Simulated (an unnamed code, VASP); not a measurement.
## PtW2 (W-Pt-W stack, (100) layers): VASP beside the unnamed code

One calculation is typed for both programs; each brings its own data sets. How far apart do they land? The cell is taken from a series of runs on this material, whose earlier steps may have relaxed, scaled, displaced or heated it; both programs get it as it stands.

Method: plane waves, with VASP 6.6.1 beside it; PBE, in the unnamed code.

## Step 1: Starting point

The cell holds 3 atoms: 2 W and 1 Pt. Its edges and angles: a = 2.652 Å, b = 2.652 Å, c = 31.640 Å, α = 90.0°, β = 90.0°, γ = 90.0°. It derives from PtW2. Vacuum lies along c.

Coordinates:

```
W Pt
1.0
     2.65228    0.00000    0.00000
     0.00000    2.65228    0.00000
     0.00000    0.00000   31.64000
W Pt
2 1
Direct
  0.00000 0.00000 0.16888
  0.00000 0.00000 0.30268
  0.50000 0.50000 0.23578
```

## Step 2: VASP: zone-centre phonons, PBE

Second derivatives magnify differences that forces hide, and they need a tight electronic threshold.

Lines of VASP's logs that name or quote its potential files are left out.

File INCAR:

```
SYSTEM = PtW2
PREC = Accurate
ENCUT = 600
EDIFF = 1E-08
NELM = 120
ISMEAR = -1
SIGMA = 0.1
LREAL = .FALSE.
ALGO = Normal
GGA = PE
NBANDS = 17
LASPH = .TRUE.
LORBIT = 11
LWAVE = .FALSE.
LCHARG = .FALSE.
ISIF = 2
IBRION = 8
GGA_COMPAT = .FALSE.
NELMDL = -8
```

File POSCAR:

```
PtW2
1.0
    2.6522827569      0.0000000000      0.0000000000
    0.0000000000      2.6522827569      0.0000000000
    0.0000000000      0.0000000000     31.6399998672
W Pt
2 1
Direct
    0.0000000000      0.0000000000      0.1688782495
    0.0000000000      0.0000000000      0.3026767461
    0.5000000000      0.5000000000      0.2357774978
```

File KPOINTS:

```
Automatic mesh
0
Gamma
16 16 1
0 0 0
```

The projector-augmented-wave data sets are W and Pt (PBE family, release 64).

The run is started by

```sh
export OMP_NUM_THREADS=3
mpirun -np 1 vasp_std
```

Numbers of over 12 decimals in the logs are rounded to 6 here.

Output:

```text
[banner, memory and clock lines left out]
running    1 mpi-ranks, on    1 nodes
 distrk:  each k-point on    1 cores,    1 groups
 distr:  one band on    1 cores,    1 groups
 Offloading initialized ...    1 GPUs detected
 POSCAR found type information on POSCAR W Pt
 POSCAR found :  2 types and       3 ions
 LDA part: xc-table for (Slater+PW92), standard interpolation
 POSCAR, INCAR and KPOINTS ok, starting setup
 FFT: planning ... GRIDC
 FFT: planning ... GRID_SOFT
 FFT: planning ... GRID
 WAVECAR not read
 entering main loop
       N       E                     dE             d eps       ncg     rms          rms(c)
DAV:   1     0.144274599572E+03    0.14427E+03   -0.82884E+03  1530   0.108E+03
DAV:   2    -0.182152221617E+02   -0.16249E+03   -0.15300E+03  2348   0.202E+02
DAV:   3    -0.304780469795E+02   -0.12263E+02   -0.12019E+02  2002   0.632E+01
DAV:   4    -0.307579455712E+02   -0.27990E+00   -0.27669E+00  2238   0.973E+00
DAV:   5    -0.307635432720E+02   -0.55977E-02   -0.55914E-02  2231   0.124E+00
DAV:   6    -0.307636824873E+02   -0.13922E-03   -0.13919E-03  2437   0.158E-01
DAV:   7    -0.307636857824E+02   -0.32951E-05   -0.32945E-05  2278   0.182E-02
DAV:   8    -0.307636859568E+02   -0.17440E-06   -0.17451E-06  2355   0.300E-03    0.256E+01
DAV:   9    -0.294772371924E+02    0.12864E+01   -0.48694E+00  1888   0.167E+01    0.152E+01
DAV:  10    -0.313552975716E+02   -0.18781E+01   -0.17990E+01  1947   0.281E+01    0.107E+01
DAV:  11    -0.290176670141E+02    0.23376E+01   -0.21835E+01  1840   0.291E+01    0.411E+00
DAV:  12    -0.288393536553E+02    0.17831E+00   -0.85986E-01  1757   0.751E+00    0.111E+00
DAV:  13    -0.288300053768E+02    0.93483E-02   -0.63941E-02  2179   0.166E+00    0.863E-01
DAV:  14    -0.288294381157E+02    0.56726E-03   -0.21167E-03  1995   0.326E-01    0.598E-01
[...]
DAV:  27    -0.288279513885E+02   -0.57753E-06   -0.75756E-09  1155   0.402E-04    0.436E-04
DAV:  28    -0.288279521424E+02   -0.75392E-06   -0.11186E-08  1082   0.395E-04    0.567E-04
DAV:  29    -0.288279525877E+02   -0.44525E-06   -0.98528E-09  1086   0.252E-04    0.755E-05
DAV:  30    -0.288279526751E+02   -0.87441E-07   -0.33440E-10   962   0.795E-05    0.683E-05
DAV:  31    -0.288279528567E+02   -0.18162E-06   -0.23784E-09   923   0.140E-04    0.786E-05
DAV:  32    -0.288279528957E+02   -0.38977E-07   -0.48294E-10   965   0.579E-05    0.325E-05
DAV:  33    -0.288279529104E+02   -0.14670E-07   -0.11643E-10   863   0.329E-05    0.247E-05
DAV:  34    -0.288279529166E+02   -0.62391E-08   -0.65752E-11   853   0.211E-05
   1 F= -.28827953E+02 E0= -.28770538E+02  d E =-.114830E+00
 Linear response reoptimize wavefunctions to high precision
DAV:   1    -0.288279529182E+02   -0.15716E-08   -0.24014E-11   961   0.137E-05
DAV:   2    -0.288279529182E+02    0.00000E+00   -0.74448E-12   804   0.659E-06
 Linear response DOF=            4
 Linear response progress:
  Degree of freedom:   1/  4
       N       E                     dE             d eps       ncg     rms          rms(c)
RMM:   1    -0.110046258795E+00   -0.11005E+00   -0.80238E-02  4352   0.169E+00
RMM:   2    -0.109225101796E+00    0.82116E-03   -0.11305E-03  4159   0.207E-01    0.160E-01
RMM:   3    -0.108318439535E+00    0.90666E-03   -0.35694E-04  4098   0.101E-01    0.930E-02
RMM:   4    -0.108095916288E+00    0.22252E-03   -0.55927E-04  4466   0.128E-01    0.751E-02
RMM:   5    -0.107877539542E+00    0.21838E-03   -0.68780E-05  4458   0.380E-02    0.153E-02
RMM:   6    -0.107907291839E+00   -0.29752E-04   -0.49363E-06  4578   0.122E-02    0.182E-03
RMM:   7    -0.107904326814E+00    0.29650E-05   -0.55481E-07  4892   0.302E-03    0.175E-03
RMM:   8    -0.107903083073E+00    0.12437E-05   -0.97867E-08  4686   0.143E-03    0.757E-04
RMM:   9    -0.107898677473E+00    0.44056E-05   -0.15901E-08  4666   0.761E-04    0.191E-04
RMM:  10    -0.107898656612E+00    0.20860E-07   -0.17205E-08  5059   0.212E-04    0.799E-05
RMM:  11    -0.107898370259E+00    0.28635E-06    0.80075E-08  4803   0.121E-04    0.130E-05
RMM:  12    -0.107898376672E+00   -0.64124E-08   -0.77265E-09  5320   0.602E-05    0.741E-06
 first order change of Fermi-energy  -0.12417E-02
 force on displaced ion       1 direction 1 :  -2.282   0.000  -0.015
 Linear response progress:
  Degree of freedom:   2/  4
       N       E                     dE             d eps       ncg     rms          rms(c)
RMM:   1    -0.162801476764E+00   -0.16280E+00   -0.87353E-02  2386   0.166E+00
RMM:   2    -0.159911367705E+00    0.28901E-02   -0.17579E-03  2316   0.251E-01    0.236E-01
RMM:   3    -0.159799071494E+00    0.11230E-03   -0.25795E-04  2386   0.869E-02    0.154E-01
RMM:   4    -0.163657294436E+00   -0.38582E-02   -0.22551E-03  3198   0.190E-01    0.314E-01
RMM:   5    -0.159871470524E+00    0.37858E-02   -0.17420E-03  3026   0.152E-01    0.684E-02
RMM:   6    -0.159755409412E+00    0.11606E-03   -0.91993E-05  2450   0.524E-02    0.180E-02
RMM:   7    -0.159744014778E+00    0.11395E-04   -0.97138E-06  2480   0.171E-02    0.503E-03
RMM:   8    -0.159739759518E+00    0.42553E-05   -0.83820E-07  2583   0.452E-03    0.325E-03
RMM:   9    -0.159732489106E+00    0.72704E-05    0.76438E-08  2606   0.196E-03    0.388E-04
RMM:  10    -0.159731262677E+00    0.12264E-05   -0.47377E-07  2664   0.573E-04    0.139E-04
RMM:  11    -0.159730763620E+00    0.49906E-06   -0.65221E-08  2643   0.223E-04    0.519E-05
RMM:  12    -0.159730618403E+00    0.14522E-06    0.80152E-08  2705   0.131E-04    0.158E-05
RMM:  13    -0.159730588170E+00    0.30234E-07    0.36144E-09  2847   0.662E-05    0.895E-06
RMM:  14    -0.159730559684E+00    0.28486E-07    0.92835E-09  2710   0.560E-05    0.419E-06
RMM:  15    -0.159730548391E+00    0.11294E-07   -0.13486E-08  2753   0.479E-05    0.283E-06
RMM:  16    -0.159730531947E+00    0.16444E-07   -0.37733E-09  2561   0.477E-05    0.175E-06
RMM:  17    -0.159730532603E+00   -0.65670E-09   -0.41210E-09  2536   0.422E-05    0.874E-07
 first order change of Fermi-energy   0.21100E+00
 force on displaced ion       1 direction 3 :  -0.000  -0.000  -7.557
 Linear response progress:
  Degree of freedom:   3/  4
       N       E                     dE             d eps       ncg     rms          rms(c)
RMM:   1    -0.231595926493E+00   -0.23160E+00   -0.22755E-01  4968   0.314E+00
RMM:   2    -0.230480732589E+00    0.11152E-02   -0.39978E-03  4189   0.456E-01    0.152E-01
RMM:   3    -0.229777908841E+00    0.70282E-03   -0.56286E-04  4117   0.139E-01    0.829E-02
RMM:   4    -0.229609375099E+00    0.16853E-03   -0.87371E-04  4412   0.150E-01    0.207E-02
RMM:   5    -0.229550145874E+00    0.59229E-04   -0.68404E-05  4154   0.478E-02    0.998E-03
RMM:   6    -0.229528627727E+00    0.21518E-04   -0.10376E-05  4264   0.184E-02    0.526E-03
RMM:   7    -0.229522861947E+00    0.57658E-05   -0.12321E-06  4496   0.622E-03    0.192E-03
RMM:   8    -0.229499560243E+00    0.23302E-04   -0.23583E-07  4296   0.274E-03    0.283E-04
RMM:   9    -0.229498118969E+00    0.14413E-05   -0.32971E-08  4713   0.657E-04    0.119E-04
RMM:  10    -0.229497458205E+00    0.66076E-06   -0.62649E-09  4544   0.226E-04    0.481E-05
RMM:  11    -0.229497135372E+00    0.32283E-06   -0.21876E-08  4798   0.109E-04    0.152E-05
RMM:  12    -0.229497287554E+00   -0.15218E-06   -0.21651E-08  4831   0.682E-05    0.573E-06
RMM:  13    -0.229497268289E+00    0.19265E-07   -0.58867E-09  4915   0.533E-05    0.264E-06
RMM:  14    -0.229497299967E+00   -0.31679E-07   -0.71378E-09  4738   0.507E-05    0.604E-07
RMM:  15    -0.229497299227E+00    0.73997E-09   -0.98952E-09  3757   0.469E-05    0.327E-07
 first order change of Fermi-energy  -0.54197E-03
 force on displaced ion       3 direction 1 :  -3.391   0.000   0.000
 Linear response progress:
  Degree of freedom:   4/  4
       N       E                     dE             d eps       ncg     rms          rms(c)
RMM:   1    -0.325219740480E+00   -0.32522E+00   -0.21526E-01  2850   0.330E+00
RMM:   2    -0.321705778488E+00    0.35140E-02   -0.59390E-03  2328   0.537E-01    0.275E-01
RMM:   3    -0.323507737538E+00   -0.18020E-02   -0.12200E-03  2507   0.174E-01    0.297E-01
RMM:   4    -0.322267104270E+00    0.12406E-02   -0.16903E-03  2572   0.175E-01    0.203E-01
RMM:   5    -0.321952226783E+00    0.31488E-03   -0.71288E-04  2387   0.145E-01    0.327E-02
RMM:   6    -0.321794450943E+00    0.15778E-03   -0.63491E-05  2321   0.503E-02    0.668E-03
RMM:   7    -0.321760065152E+00    0.34386E-04   -0.36002E-06  2503   0.111E-02    0.234E-03
RMM:   8    -0.321750476834E+00    0.95883E-05   -0.51732E-07  2479   0.396E-03    0.200E-03
RMM:   9    -0.321740526366E+00    0.99505E-05   -0.15031E-08  2487   0.222E-03    0.777E-04
RMM:  10    -0.321733689718E+00    0.68366E-05    0.24220E-08  2437   0.142E-03    0.162E-04
RMM:  11    -0.321733507969E+00    0.18175E-06   -0.36236E-07  2582   0.340E-04    0.702E-05
RMM:  12    -0.321733632914E+00   -0.12494E-06    0.33754E-08  2599   0.123E-04    0.424E-05
RMM:  13    -0.321734052347E+00   -0.41943E-06   -0.11969E-08  2583   0.170E-04    0.364E-05
RMM:  14    -0.321733969034E+00    0.83313E-07   -0.18390E-07  2620   0.140E-04    0.214E-05
RMM:  15    -0.321733854690E+00    0.11434E-06   -0.81136E-08  2651   0.727E-05    0.124E-05
RMM:  16    -0.321733875253E+00   -0.20562E-07   -0.59366E-08  2704   0.436E-05    0.417E-06
RMM:  17    -0.321733851771E+00    0.23482E-07   -0.24948E-08  2729   0.517E-05    0.306E-06
RMM:  18    -0.321733867509E+00   -0.15738E-07   -0.26060E-08  2633   0.393E-05    0.159E-06
RMM:  19    -0.321733875014E+00   -0.75042E-08   -0.35843E-09  2504   0.301E-05    0.422E-07
 first order change of Fermi-energy   0.11427E-03
 force on displaced ion       3 direction 3 :  -0.000   0.000 -10.143
 Linear response finished
```

OUTCAR, selected parts (step 2):

```text
ion  position               nearest neighbor table
   1  0.000  0.000  0.169-   3 2.83   3 2.83   3 2.83   3 2.83
   2  0.000  0.000  0.303-   3 2.83   3 2.83   3 2.83   3 2.83
   3  0.500  0.500  0.236-   2 2.83   2 2.83   2 2.83   2 2.83   1 2.83   1 2.83   1 2.83   1 2.83

  LATTYP: Found a simple tetragonal cell.
 ALAT       =     2.6522827569
 C/A-ratio  =    11.9293464412

 Subroutine GETGRP returns: Found 16 space group operations
 (whereof  8 operations were pure point group operations)

The static configuration has the point symmetry C_4v.
 The point group associated with its full space group is D_4h.

 Found     45 irreducible k-points:

   k-points           NKPTS =     45   k-points in BZ     NKDIM =     45   number of bands    NBANDS=     17

   dimension x,y,z NGX =    24 NGY =   24 NGZ =  256
   dimension x,y,z NGXF=    48 NGYF=   48 NGZF=  512

   ENCUT  =  600.0 eV  44.10 Ry    6.64 a.u.   5.30  5.30 63.19*2*pi/ulx,y,z

   NELECT =      22.0000    total number of electrons

 k-points in reciprocal lattice and weights: Automatic mesh
   0.00000000  0.00000000  0.00000000       0.004
   0.06250000  0.00000000  0.00000000       0.016
   0.12500000  0.00000000  0.00000000       0.016
   0.18750000  0.00000000  0.00000000       0.016
   0.25000000  0.00000000  0.00000000       0.016
   0.31250000  0.00000000  0.00000000       0.016
   0.37500000  0.00000000  0.00000000       0.016
   0.43750000  0.00000000  0.00000000       0.016
   0.50000000  0.00000000  0.00000000       0.008
[...]
0.50000000  0.43750000  0.00000000       0.016
   0.50000000  0.50000000  0.00000000       0.004

 average (electrostatic) potential at core
       1 -48.0192       2 -48.0192       3 -77.1504

  Total       -0.8754637     -0.8754637     -0.3590520      0.0000000      0.0000000      0.0000000
  in kB       -6.3019157     -6.3019157     -2.5845912      0.0000000      0.0000000      0.0000000
  external PRESSURE =      -5.0628075 kB  Pullay stress =       0.0000000 kB

  energy-cutoff  :      600.00
  volume of cell :      222.57
      direct lattice vectors                 reciprocal lattice vectors
     2.652282757  0.000000000  0.000000000     0.377033707  0.000000000  0.000000000
     0.000000000  2.652282757  0.000000000     0.000000000  0.377033707  0.000000000
     0.000000000  0.000000000 31.639999867     0.000000000  0.000000000  0.031605563

 POSITION                                       TOTAL-FORCE (eV/Angst)
 -----------------------------------------------------------------------------------
      0.00000      0.00000      5.34331         0.000000     -0.000000      0.082609
      0.00000      0.00000      9.57669         0.000000      0.000000     -0.082609
      1.32614      1.32614      7.46000         0.000000      0.000000     -0.000000
 -----------------------------------------------------------------------------------
    total drift:                                0.000000     -0.000000      0.000022

 Eigenvectors and eigenvalues of the dynamical matrix
 ----------------------------------------------------

   1 f  =    4.409973 THz    27.708678 2PiTHz  147.100867 cm-1    18.238175 meV
             X         Y         Z           dx          dy          dz
      0.000000  0.000000  5.343308     0.000000    0.000000   -0.416278
      0.000000  0.000000  9.576692     0.000000    0.000000   -0.416278
      1.326141  1.326141  7.460000    -0.000000   -0.000000    0.808348

   2 f  =    3.653867 THz    22.957926 2PiTHz  121.879899 cm-1    15.111175 meV
             X         Y         Z           dx          dy          dz
      0.000000  0.000000  5.343308    -0.000000    0.000000    0.707107
      0.000000  0.000000  9.576692    -0.000000    0.000000   -0.707107
      1.326141  1.326141  7.460000     0.000000   -0.000000    0.000000

   3 f  =    2.551862 THz    16.033820 2PiTHz   85.120944 cm-1    10.553647 meV
             X         Y         Z           dx          dy          dz
      0.000000  0.000000  5.343308     0.000000   -0.416883    0.000000
      0.000000  0.000000  9.576692     0.000000   -0.416883   -0.000000
      1.326141  1.326141  7.460000    -0.000000    0.807724    0.000000

   4 f  =    2.551862 THz    16.033820 2PiTHz   85.120944 cm-1    10.553647 meV
             X         Y         Z           dx          dy          dz
      0.000000  0.000000  5.343308     0.416883   -0.000000    0.000000
      0.000000  0.000000  9.576692     0.416883    0.000000   -0.000000
      1.326141  1.326141  7.460000    -0.807724   -0.000000    0.000000

   5 f  =    1.950526 THz    12.255516 2PiTHz   65.062545 cm-1     8.066724 meV
             X         Y         Z           dx          dy          dz
      0.000000  0.000000  5.343308    -0.686220   -0.170595    0.000000
      0.000000  0.000000  9.576692     0.686220    0.170595   -0.000000
      1.326141  1.326141  7.460000    -0.000000    0.000000    0.000000

   6 f  =    1.950526 THz    12.255516 2PiTHz   65.062545 cm-1     8.066724 meV
             X         Y         Z           dx          dy          dz
      0.000000  0.000000  5.343308     0.170595   -0.686220    0.000000
      0.000000  0.000000  9.576692    -0.170595    0.686220   -0.000000
      1.326141  1.326141  7.460000     0.000000    0.000000    0.000000

   7 f/i=    0.000289 THz     0.001817 2PiTHz    0.009645 cm-1     0.001196 meV
             X         Y         Z           dx          dy          dz
      0.000000  0.000000  5.343308     0.000000   -0.000000   -0.571588
      0.000000  0.000000  9.576692     0.000000   -0.000000   -0.571588
      1.326141  1.326141  7.460000     0.000000   -0.000000   -0.588705

   8 f/i=    0.002536 THz     0.015937 2PiTHz    0.084608 cm-1     0.010490 meV
             X         Y         Z           dx          dy          dz
      0.000000  0.000000  5.343308     0.000000   -0.571147    0.000000
      0.000000  0.000000  9.576692     0.000000   -0.571147    0.000000
      1.326141  1.326141  7.460000     0.000000   -0.589561    0.000000

   9 f/i=    0.002536 THz     0.015937 2PiTHz    0.084608 cm-1     0.010490 meV
             X         Y         Z           dx          dy          dz
      0.000000  0.000000  5.343308    -0.571147   -0.000000   -0.000000
      0.000000  0.000000  9.576692    -0.571147   -0.000000    0.000000
      1.326141  1.326141  7.460000    -0.589561   -0.000000    0.000000

 ELASTIC MODULI CONTR FROM IONIC RELAXATION (kBar)
 Direction    XX          YY          ZZ          XY          YZ          ZX
 --------------------------------------------------------------------------------
 XX        -140.3164   -140.3164   -302.6695      0.0000      0.0000      0.0000
 YY        -140.3164   -140.3164   -302.6695      0.0000      0.0000      0.0000
 ZZ        -302.6695   -302.6695   -652.8735      0.0000      0.0000      0.0000
 XY           0.0000      0.0000      0.0000      0.0000      0.0000      0.0000
 YZ           0.0000      0.0000      0.0000      0.0000   -193.8329      0.0000
 ZX           0.0000      0.0000      0.0000      0.0000      0.0000   -106.2133
 --------------------------------------------------------------------------------
```

The data set W keeps the semicore shell frozen, which is cheaper and a little less accurate.

[end of part 1 of 2]

[Lines on the potential files, build, host, timing and source positions are cut from VASP's logs without a mark.]

[Logs are printed without paths, hosts, clocks, repeated set-up lines and the standing remarks that a program may print on its own settings, such as how far it seeks lower states.]

[Hosts, paths, dates, database ids (printed as entryN), source tags and the programs' standing remarks are cut or masked in the printed files.]

[VASP runs that did not converge can be left out without a line of their own.]
